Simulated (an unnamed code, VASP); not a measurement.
**TePtSe: VASP beside the unnamed code**

```
CELL_PARAMETERS angstrom
3.84680 0.00000 0.00000
-1.92340 3.33143 0.00000
0.00000 0.00000 21.28246
ATOMIC_POSITIONS crystal
Pt 0.00000 0.00000 0.25509
Se 0.33333 0.66667 0.31634
Te 0.66667 0.33333 0.18795
```

Alike in both runs: task single point; functional PBE; dispersion D3(BJ); k mesh 9 × 9 × 1; occupations gaussian, width 0.05 eV; no spin polarisation.

```csv
,VASP,unnamed code
version,VASP 6.6.1,unnamed code
potentials or method,"VASP PAW PBE potentials, release 64 (Pt, Se, Te)","scalar-relativistic, plane waves, PAW"
plane-wave cutoff (eV),520,420
valence electrons in the cell,22,50
```

|  | VASP | unnamed code | unnamed code less VASP |
| --- | --- | --- | --- |
| gap on the k mesh at the Fermi level (eV) | 0.96 | 0.97 | +0.006 |
| least direct gap on the mesh (eV) | 1.28 | 1.30 | +0.012 |
| rms of the force components (eV/Å) | 0.012 | 0.001 | -0.0110 |

Atom by atom the forces differ by 0.011 eV/Å (rms over components). With one functional, cell and mesh, what is left measures potentials, basis and numerics. The two sets of potentials don't hold the same shells in valence.

Caveats: spin-orbit coupling is left out, which moves the levels of the heavy elements.
